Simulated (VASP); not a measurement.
Level of theory: PBE GGA, VASP's PBE PAW potentials (set 64) (plane waves; VASP).

Input for VASP

INCAR:
```
SYSTEM = Ru36Ta less a layer
PREC = Normal
ENCUT = 400
EDIFF = 1E-5
NELM = 100
ALGO = Fast
LREAL = Auto
LASPH = .TRUE.
ISMEAR = 1
SIGMA = 0.1
GGA = PE
LMAXMIX = 6
LWAVE = .FALSE.
LCHARG = .FALSE.
NELMIN = 4
ISYM = 0
IBRION = 2
ISIF = 2
NSW = 60
EDIFFG = -0.03
```

### POSCAR
```
Ru36Ta less a layer
1.0
  8.1480306808   0.0000000000   0.0000000000
  4.0740153404   7.0564020307   0.0000000000
  0.0000000000   0.0000000000  20.4066461649
Ru Ta
27 1
Cart
  0.0000000000   0.0000000000   9.1340148234
  2.7160075109   0.0000000000   9.1340148234
  5.4320231699   0.0000000000   9.1340148234
  1.3580037555   2.3521316581   9.1340148234
  4.0740112664   2.3521316581   9.1340148234
  6.7900269253   2.3521316581   9.1340148234
  2.7160115849   4.7042703726   9.1340148234
  5.4320190959   4.7042703726   9.1340148234
  8.1480347548   4.7042703726   9.1340148234
 -0.0000000000   1.5680877721  11.2726313415
  2.7160075109   1.5680877721  11.2726313415
  5.4320231699   1.5680877721  11.2726313415
  1.3580078295   3.9202264866  11.2726313415
  4.0740153404   3.9202264866  11.2726313415
  6.7900309994   3.9202264866  11.2726313415
  2.7160115849   6.2723581447  11.2726313415
  5.4320190959   6.2723581447  11.2726313415
  8.1480347548   6.2723581447  11.2726313415
  0.0000000000   0.0000000000  13.4112274529
  2.7160075109   0.0000000000  13.4112274529
  5.4320231699   0.0000000000  13.4112274529
  1.3580037555   2.3521316581  13.4112274529
  4.0740112664   2.3521316581  13.4112274529
  6.7900269253   2.3521316581  13.4112274529
  2.7160115849   4.7042703726  13.4112274529
  5.4320190959   4.7042703726  13.4112274529
  8.1480347548   4.7042703726  13.4112274529
  5.4320150218   3.1361755441  15.3691431192
```

KPOINTS:
```
kpoints
0
Monkhorst Pack
 2 2 1
0 0 0
```

POTCAR, in this order: Ru Ta (PBE.64 set). Program: vasp_std.

The run wrote:

File OSZICAR:
```
...
RMM:  15    -0.242872870067E+03   -0.10056E-04   -0.13631E-05   962   0.811E-03    0.535E-03
RMM:  16    -0.242872884230E+03   -0.14162E-04   -0.65945E-06   908   0.534E-03    0.317E-03
RMM:  17    -0.242872890396E+03   -0.61666E-05   -0.35277E-06   876   0.391E-03
   2 F= -.24287289E+03 E0= -.24287316E+03  d E =-.666069E+00
       N       E                     dE             d eps       ncg     rms          rms(c)
DAV:   1    -0.242878476879E+03   -0.55926E-02   -0.19353E+00  1728   0.308E+00    0.442E-01
RMM:   2    -0.242889329995E+03   -0.10853E-01   -0.51242E-02  1737   0.555E-01    0.722E-01
RMM:   3    -0.242881437781E+03    0.78922E-02   -0.14854E-02  1777   0.280E-01    0.372E-01
RMM:   4    -0.242881066060E+03    0.37172E-03   -0.10962E-02  1811   0.218E-01    0.303E-01
RMM:   5    -0.242880061070E+03    0.10050E-02   -0.32476E-03  1643   0.146E-01    0.120E-01
RMM:   6    -0.242880087104E+03   -0.26034E-04   -0.22389E-03  1865   0.992E-02    0.982E-02
RMM:   7    -0.242879959219E+03    0.12789E-03   -0.69224E-04  1809   0.561E-02    0.351E-02
RMM:   8    -0.242879970094E+03   -0.10876E-04   -0.33808E-04  2089   0.289E-02    0.240E-02
RMM:   9    -0.242879972842E+03   -0.27474E-05   -0.11245E-04  1641   0.192E-02    0.118E-02
RMM:  10    -0.242879974463E+03   -0.16207E-05   -0.22537E-05  1000   0.102E-02
   3 F= -.24287997E+03 E0= -.24287981E+03  d E =-.673153E+00
       N       E                     dE             d eps       ncg     rms          rms(c)
DAV:   1    -0.242946446624E+03   -0.66474E-01   -0.42885E+01  1584   0.144E+01    0.170E+00
RMM:   2    -0.243039454539E+03   -0.93008E-01   -0.80399E-01  1639   0.264E+00    0.178E+00
RMM:   3    -0.243013927797E+03    0.25527E-01   -0.19315E-01  1694   0.123E+00    0.145E+00
RMM:   4    -0.243008832742E+03    0.50951E-02   -0.13938E-01  1918   0.765E-01    0.122E+00
RMM:   5    -0.242985567299E+03    0.23265E-01   -0.36676E-02  1655   0.485E-01    0.408E-01
RMM:   6    -0.242986310597E+03   -0.74330E-03   -0.28390E-02  1846   0.348E-01    0.349E-01
RMM:   7    -0.242984908033E+03    0.14026E-02   -0.10325E-02  1877   0.208E-01    0.122E-01
RMM:   8    -0.242985036342E+03   -0.12831E-03   -0.40105E-03  2185   0.971E-02    0.942E-02
RMM:   9    -0.242984912620E+03    0.12372E-03   -0.85499E-04  1795   0.617E-02    0.443E-02
RMM:  10    -0.242984933024E+03   -0.20405E-04   -0.48760E-04  2026   0.389E-02    0.412E-02
RMM:  11    -0.242984926618E+03    0.64058E-05   -0.19308E-04  1897   0.269E-02    0.232E-02
RMM:  12    -0.242984925558E+03    0.10603E-05   -0.61659E-05  1370   0.151E-02
   4 F= -.24298493E+03 E0= -.24298431E+03  d E =-.104951E+00
       N       E                     dE             d eps       ncg     rms          rms(c)
DAV:   1    -0.242984997965E+03   -0.71346E-04   -0.39941E-02  1824   0.439E-01    0.521E-02
RMM:   2    -0.242985081128E+03   -0.83164E-04   -0.72561E-04  1617   0.797E-02    0.525E-02
RMM:   3    -0.242985051319E+03    0.29810E-04   -0.16302E-04  1630   0.381E-02    0.375E-02
RMM:   4    -0.242985072365E+03   -0.21046E-04   -0.15517E-04  1831   0.237E-02    0.452E-02
RMM:   5    -0.242985036690E+03    0.35676E-04   -0.35834E-05  1141   0.149E-02    0.114E-02
RMM:   6    -0.242985040251E+03   -0.35612E-05   -0.25062E-05   969   0.108E-02
   5 F= -.24298504E+03 E0= -.24298442E+03  d E =-.105066E+00
       N       E                     dE             d eps       ncg     rms          rms(c)
DAV:   1    -0.243002415342E+03   -0.17379E-01   -0.59998E+00  1584   0.546E+00    0.504E-01
RMM:   2    -0.243007795039E+03   -0.53797E-02   -0.69373E-02  1591   0.851E-01    0.442E-01
RMM:   3    -0.243008052675E+03   -0.25764E-03   -0.24237E-02  1890   0.401E-01    0.358E-01
RMM:   4    -0.243011868124E+03   -0.38154E-02   -0.17988E-02  1905   0.248E-01    0.544E-01
RMM:   5    -0.243006558724E+03    0.53094E-02   -0.72195E-03  1777   0.175E-01    0.938E-02
RMM:   6    -0.243007011464E+03   -0.45274E-03   -0.42820E-03  2026   0.116E-01    0.147E-01
RMM:   7    -0.243006666159E+03    0.34531E-03   -0.10444E-03  1684   0.759E-02    0.353E-02
RMM:   8    -0.243006706660E+03   -0.40501E-04   -0.60181E-04  2164   0.360E-02    0.277E-02
RMM:   9    -0.243006713804E+03   -0.71436E-05   -0.10897E-04  1743   0.203E-02    0.176E-02
RMM:  10    -0.243006718465E+03   -0.46610E-05   -0.28534E-05  1025   0.112E-02
   6 F= -.24300672E+03 E0= -.24300658E+03  d E =-.216782E-01
       N       E                     dE             d eps       ncg     rms          rms(c)
DAV:   1    -0.243007545499E+03   -0.83170E-03   -0.39674E-01  1632   0.140E+00    0.131E-01
RMM:   2    -0.243007925254E+03   -0.37975E-03   -0.46723E-03  1595   0.220E-01    0.118E-01
RMM:   3    -0.243007913359E+03    0.11896E-04   -0.16248E-03  1879   0.104E-01    0.875E-02
RMM:   4    -0.243007884813E+03    0.28545E-04   -0.61750E-04  1813   0.586E-02    0.530E-02
RMM:   5    -0.243007904141E+03   -0.19327E-04   -0.42997E-04  1904   0.407E-02    0.519E-02
RMM:   6    -0.243007899864E+03    0.42764E-05   -0.22001E-04  1888   0.242E-02    0.422E-02
RMM:   7    -0.243007867041E+03    0.32823E-04   -0.50948E-05  1279   0.160E-02    0.831E-03
RMM:   8    -0.243007869654E+03   -0.26131E-05   -0.17651E-05   910   0.866E-03
   7 F= -.24300787E+03 E0= -.24300787E+03  d E =-.228294E-01
       N       E                     dE             d eps       ncg     rms          rms(c)
DAV:   1    -0.243011350387E+03   -0.34833E-02   -0.12831E+00  1608   0.252E+00    0.206E-01
RMM:   2    -0.243013760170E+03   -0.24098E-02   -0.16523E-02  1621   0.408E-01    0.296E-01
RMM:   3    -0.243012986954E+03    0.77322E-03   -0.58522E-03  1930   0.189E-01    0.166E-01
RMM:   4    -0.243012914266E+03    0.72688E-04   -0.25937E-03  1811   0.113E-01    0.151E-01
RMM:   5    -0.243012584380E+03    0.32989E-03   -0.11204E-03  1666   0.826E-02    0.649E-02
RMM:   6    -0.243012583305E+03    0.10749E-05   -0.67282E-04  1767   0.596E-02    0.494E-02
RMM:   7    -0.243012550010E+03    0.33295E-04   -0.20997E-04  1802   0.328E-02    0.155E-02
RMM:   8    -0.243012558295E+03   -0.82847E-05   -0.10921E-04  1564   0.163E-02    0.146E-02
RMM:   9    -0.243012556243E+03    0.20517E-05   -0.19750E-05   960   0.956E-03
   8 F= -.24301256E+03 E0= -.24301280E+03  d E =-.468659E-02
       N       E                     dE             d eps       ncg     rms          rms(c)
DAV:   1    -0.243012917773E+03   -0.35948E-03   -0.23526E-01  1632   0.108E+00    0.884E-02
RMM:   2    -0.243013360333E+03   -0.44256E-03   -0.30807E-03  1616   0.176E-01    0.125E-01
RMM:   3    -0.243013235080E+03    0.12525E-03   -0.11339E-03  1947   0.819E-02    0.727E-02
RMM:   4    -0.243013221659E+03    0.13421E-04   -0.49280E-04  1829   0.485E-02    0.652E-02
RMM:   5    -0.243013163542E+03    0.58117E-04   -0.21189E-04  1684   0.352E-02    0.289E-02
RMM:   6    -0.243013163601E+03   -0.58977E-07   -0.12820E-04  1756   0.259E-02    0.214E-02
RMM:   7    -0.243013157559E+03    0.60412E-05   -0.36523E-05  1107   0.141E-02
   9 F= -.24301316E+03 E0= -.24301350E+03  d E =-.528791E-02
       N       E                     dE             d eps       ncg     rms          rms(c)
DAV:   1    -0.243014128581E+03   -0.96498E-03   -0.66900E-01  1592   0.182E+00    0.131E-01
RMM:   2    -0.243014953042E+03   -0.82446E-03   -0.84143E-03  1590   0.302E-01    0.139E-01
RMM:   3    -0.243014898628E+03    0.54415E-04   -0.26047E-03  1867   0.140E-01    0.896E-02
RMM:   4    -0.243015068814E+03   -0.17019E-03   -0.14073E-03  2085   0.727E-02    0.127E-01
RMM:   5    -0.243014827398E+03    0.24142E-03   -0.50133E-04  1762   0.475E-02    0.527E-02
RMM:   6    -0.243014803001E+03    0.24397E-04   -0.33073E-04  1752   0.404E-02    0.325E-02
RMM:   7    -0.243014794063E+03    0.89375E-05   -0.10380E-04  1690   0.226E-02    0.136E-02
RMM:   8    -0.243014792941E+03    0.11226E-05   -0.28111E-05  1026   0.116E-02
  10 F= -.24301479E+03 E0= -.24301526E+03  d E =-.163538E-02
```

OUTCAR:
```
------------------------ aborting loop because EDIFF is reached ----------------------------------------
  FORCE on cell =-STRESS in cart. coord.  units (eV):
  Direction    XX          YY          ZZ          XY          YZ          ZX
  --------------------------------------------------------------------------------------
  Total      -23.4742219    -23.4867036     -0.0960994      0.0109132     -0.0453119     -0.0786784
  in kB      -32.0548819    -32.0719262     -0.1312271      0.0149023     -0.0618750     -0.1074382
  external PRESSURE =     -21.4193451 kB  Pullay stress =       0.0000000 kB
  volume of cell :     1173.30
      direct lattice vectors                 reciprocal lattice vectors
     8.148030681  0.000000000  0.000000000     0.122729042 -0.070857641  0.000000000
     4.074015340  7.056402031  0.000000000     0.000000000  0.141715281  0.000000000
     0.000000000  0.000000000 20.406646165     0.000000000  0.000000000  0.049003643
 POSITION                                       TOTAL-FORCE (eV/Angst)
 -----------------------------------------------------------------------------------
     12.21233      7.05079      9.18780        -0.008811     -0.005092     -0.027986
      6.79656      7.05256      9.18565         0.003597     -0.003913     -0.008630
      5.43309      0.01447      9.21485        -0.000177     -0.005275      0.004826
      9.50598      2.35972      9.18565        -0.001602      0.005046     -0.008589
      4.07887      2.35494      9.21540         0.000564      0.000314      0.000570
      6.78496      2.35446      9.21644         0.002316      0.000967     -0.001835
      2.72908      4.69796      9.21485        -0.004621      0.002481      0.004873
      5.43150      4.69872      9.21644         0.002000      0.001520     -0.001818
      8.13343      4.69584      9.21493        -0.000735     -0.000404      0.005059
      8.16650      1.55941     11.23764         0.002044     -0.007676     -0.025742
      2.69877      1.55814     11.23756        -0.015604     -0.008996     -0.011845
      5.43138      1.57110     11.25804        -0.002315      0.002805      0.009352
      9.50679      3.91882     11.29040        -0.003050      0.008276      0.016530
      4.07631      3.91816     11.25805         0.001252     -0.003384      0.009347
      6.78597      3.91789     11.25953         0.015004      0.008691      0.008447
     10.86479      6.27279     11.28944        -0.003100     -0.001775      0.028071
      5.43374      6.29269     11.23764        -0.005654      0.005614     -0.025738
      8.14719      6.27371     11.29040         0.005674     -0.006834      0.016586
      0.00626      0.00361     13.33810         0.002498      0.001438     -0.018646
      2.71174      0.00267     13.34123        -0.003504      0.003475     -0.003574
      9.50664      7.03543     13.36088        -0.002512      0.006538     -0.000748
      1.35818      2.34710     13.34123         0.001268     -0.004730     -0.003537
      4.03524      2.32974     13.41088         0.015968      0.009211      0.004638
      6.82602      2.33263     13.41428         0.004729      0.005858      0.017250
     10.84618      4.71528     13.36088         0.004387     -0.005438     -0.000716
      5.43313      4.74521     13.41428         0.007474      0.001145      0.017282
      8.16807      4.71584     13.36061        -0.008081     -0.004694      0.012495
      5.43197      3.13615     15.17693        -0.009010     -0.005170     -0.015922
 -----------------------------------------------------------------------------------
    total drift:                               -0.009837     -0.005728      0.025328
  FREE ENERGIE OF THE ION-ELECTRON SYSTEM (eV)
  ---------------------------------------------------
  free  energy   TOTEN  =      -243.0147929407 eV

  energy  without entropy=     -243.0161861196  energy(sigma->0) =     -243.01525733

 reached required accuracy - stopping structural energy minimisation
```
(Selected blocks of OUTCAR.)

CONTCAR:
```
Ru36Ta less a layer
   1.00000000000000
     8.1480306807999998    0.0000000000000000    0.0000000000000000
     4.0740153403999999    7.0564020307000002    0.0000000000000000
     0.0000000000000000    0.0000000000000000   20.4066461648999997
  Ru              Ta
    27     1
Direct
     0.9992049428599209    0.9992051901651312    0.4502354610709608
     0.3344077922567172    0.9994558376051720    0.4501300690210198
     0.6657723791977536    0.0020507161780297    0.4515613278257574
     0.9994556856426388    0.3344079615385277    0.4501301018638423
     0.3337307732109232    0.3337307127434789    0.4515883792278086
     0.6658805622569479    0.3336622872766361    0.4516392206146281
     0.0020506631865916    0.6657723787750049    0.4515612094055156
     0.3336617618805575    0.6658808351618659    0.4516391070621144
     0.6654719088852040    0.6654717518161251    0.4515652249044379
     0.8917702354776085    0.2209925845165093    0.5506854665528893
     0.2208121478544081    0.2208115758524133    0.5506813349424744
     0.5552632403293970    0.2226495727888351    0.5516851589742557
     0.8890807780737584    0.5553562957165049    0.5532707621598030
     0.2226504771227969    0.5552627442980866    0.5516852538692375
     0.5552239045874370    0.5552242145822224    0.5517582068730627
     0.8889505496147105    0.8889499944041523    0.5532235019377443
     0.2209926109763022    0.8917702479667512    0.5506853782019969
     0.5553564411492170    0.8890805954913563    0.5532707585467005
     0.0005125583676192    0.0005120154691041    0.6536154378058258
     0.3326200567028459    0.0003788374265637    0.6537690624652434
     0.6682266114579511    0.9970285477415217    0.6547316348358677
     0.0003785621933750    0.3326198462273753    0.6537690047033140
     0.3301609000703872    0.3301596953758132    0.6571817852346977
     0.6724669363212222    0.3305687119932375    0.6573484888509302
     0.9970285634226590    0.6682265530795786    0.6547316160739325
     0.3305679962047947    0.6724685103974454    0.6573486138845208
     0.6683060778607878    0.6683060327073522    0.6547186245479167
     0.4444398828354762    0.4444407527052143    0.7437248085434872
```

### OUTCAR
```
 val. band max:        1.1567200172   @ k =   0.5000  -0.2500   0.0000

 cond. band min:       1.1969120094   @ k =  -0.2500   0.2500   0.0000


 Fermi energy:         1.1706416829

 k-point     1 :       0.2500    0.2500    0.0000
  band No.  band energies     occupation
      1      -5.9274      2.00000
      2      -4.8683      2.00000
      3      -4.7338      2.00000
      4      -4.6667      2.00000
      5      -4.5931      2.00000
      6      -4.5742      2.00000
      7      -4.5722      2.00000
      8      -4.4249      2.00000
      9      -4.4063      2.00000
     10      -4.3855      2.00000
     11      -4.3248      2.00000
     12      -4.3160      2.00000
     13      -4.2210      2.00000
     14      -4.1678      2.00000
     15      -4.1544      2.00000
     16      -4.0104      2.00000
     17      -3.9883      2.00000
     18      -3.9403      2.00000
     19      -3.8651      2.00000
     20      -3.8635      2.00000
     21      -3.7836      2.00000
     22      -3.7766      2.00000
     23      -3.6960      2.00000
     24      -3.6272      2.00000
     25      -3.6212      2.00000
     26      -3.4425      2.00000
     27      -3.4387      2.00000
     28      -3.3453      2.00000
     29      -3.0942      2.00000
     30      -3.0364      2.00000
     31      -2.8977      2.00000
     32      -2.8920      2.00000
     33      -2.8693      2.00000
     34      -2.8290      2.00000
     35      -2.8271      2.00000
     36      -2.7391      2.00000
     37      -2.7344      2.00000
     38      -2.7024      2.00000
     39      -2.6421      2.00000
     40      -2.6070      2.00000
     41      -2.5937      2.00000
     42      -2.5431      2.00000
     43      -2.5286      2.00000
     44      -2.1245      2.00000
     45      -2.0882      2.00000
     46      -2.0732      2.00000
     47      -2.0309      2.00000
     48      -1.9804      2.00000
     49      -1.9545      2.00000
     50      -1.8576      2.00000
     51      -1.8454      2.00000
...
```

The cell holds a wide vacuum, so values per volume refer to the whole cell. Unless said otherwise, spin-orbit coupling is left out, though it shifts the bands of the heavy elements here.

The cell is a thin slab with vacuum, built from Ru (hcp): three Ru layers with a Ta adatom in an fcc hollow site of the close-packed face, relaxed at fixed cell without spin polarisation. The slab is a metal: the band maximum and minimum printed are only the levels nearest the Fermi energy on the coarse k-mesh, not the edges of a gap.
